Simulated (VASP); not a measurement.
Calculation: HSE06 screened hybrid, VASP's PBE PAW potentials (set 64) (plane waves; VASP 6.6.1).

VASP ran on this input.

### POSCAR
```
BN
1
    0.0000000000     1.8127176363     1.8127176363
    1.8127176363     0.0000000000     1.8127176363
    1.8127176363     1.8127176363     0.0000000000
B N
1 1
Direct
  0.0000000000   0.0000000000   0.0000000000
  0.2500000000   0.2500000000   0.2500000000
```

KPOINTS_OPT:
```
named points and PBE's band edges
8
Reciprocal
  0.000000   0.000000   0.000000 1 ! GAMMA
 -0.500000  -0.500000   0.000000 1 ! X
  0.000000   0.000000   0.500000 1 ! L
 -0.500000  -0.250000   0.250000 1 ! W
 -0.375000   0.000000   0.375000 1 ! K
 -0.375000  -0.375000   0.250000 1 ! U
 -0.035710  -0.035710   0.000000 1 ! near an edge
 -0.464290  -0.464290   0.000000 1 ! near an edge
```

KPOINTS:
```
Automatic mesh
0
Gamma
10 10 10
0 0 0
```

**INCAR**
```
# general
SYSTEM   = BN
PREC     = Accurate
ENCUT    = 520
LREAL    = F
LASPH    = T
ISYM     = 3

# electronic loop
EDIFF    = 1E-6
NELM     = 60
ALGO     = Normal

# smearing
ISMEAR   = 0
SIGMA    = 0.05

# functional
GGA      = PE
LHFCALC  = T
AEXX     = 0.25
HFSCREEN = 0.2
PRECFOCK = Fast

# ions
ISIF     = 2

# output
LWAVE    = F
LCHARG   = F
```

POTCAR, in this order: B N (PBE.64 set). Program: vasp_std. Read from the step before: WAVECAR.

What VASP printed:

File OSZICAR:
```
       N       E                     dE             d eps       ncg     rms          rms(c)
DAV:   1    -0.203569374933E+02   -0.20357E+02   -0.28024E-01  1056   0.579E+00    0.470E-01
DAV:   2    -0.203575099988E+02   -0.57251E-03   -0.14286E-03  1024   0.458E-01    0.295E-01
DAV:   3    -0.203569820863E+02    0.52791E-03   -0.50922E-04   864   0.187E-01    0.167E-01
DAV:   4    -0.203568465467E+02    0.13554E-03   -0.13689E-04   816   0.104E-01    0.932E-02
DAV:   5    -0.203568065361E+02    0.40011E-04   -0.30648E-05   912   0.559E-02    0.507E-02
DAV:   6    -0.203567945963E+02    0.11940E-04   -0.86568E-06   880   0.311E-02    0.273E-02
DAV:   7    -0.203567912049E+02    0.33914E-05   -0.20808E-06   856   0.157E-02    0.151E-02
DAV:   8    -0.203567902173E+02    0.98761E-06   -0.52615E-07   400   0.806E-03
   1 F= -.20356790E+02 E0= -.20356790E+02  d E =-.195801E-15
       N       E                     dE             ncg
```

**OUTCAR**
```
------------------------ aborting loop because EDIFF is reached ----------------------------------------
  FORCE on cell =-STRESS in cart. coord.  units (eV):
  Direction    XX          YY          ZZ          XY          YZ          ZX
  --------------------------------------------------------------------------------------
  Total       -0.6660637     -0.6660637     -0.6660637      0.0000000     -0.0000000     -0.0000000
  in kB      -89.5789367    -89.5789367    -89.5789367      0.0000000     -0.0000000     -0.0000000
  external PRESSURE =     -89.5789367 kB  Pullay stress =       0.0000000 kB
  volume of cell :       11.91
      direct lattice vectors                 reciprocal lattice vectors
     0.000000000  1.812717636  1.812717636    -0.275828949  0.275828949  0.275828949
     1.812717636  0.000000000  1.812717636     0.275828949 -0.275828949  0.275828949
     1.812717636  1.812717636  0.000000000     0.275828949  0.275828949 -0.275828949
  FREE ENERGIE OF THE ION-ELECTRON SYSTEM (eV)
  ---------------------------------------------------
  free  energy   TOTEN  =       -20.3567902173 eV

  energy  without entropy=      -20.3567902173  energy(sigma->0) =      -20.35679022

  exchange ACFDT corr.  =         0.00000000  see jH, gK, PRB 81, 115126
```
(Selected blocks of OUTCAR.)

The compound is BN in the zinc blende structure. The cell was relaxed with PBE first and held fixed here, so a pressure remains under HSE06.
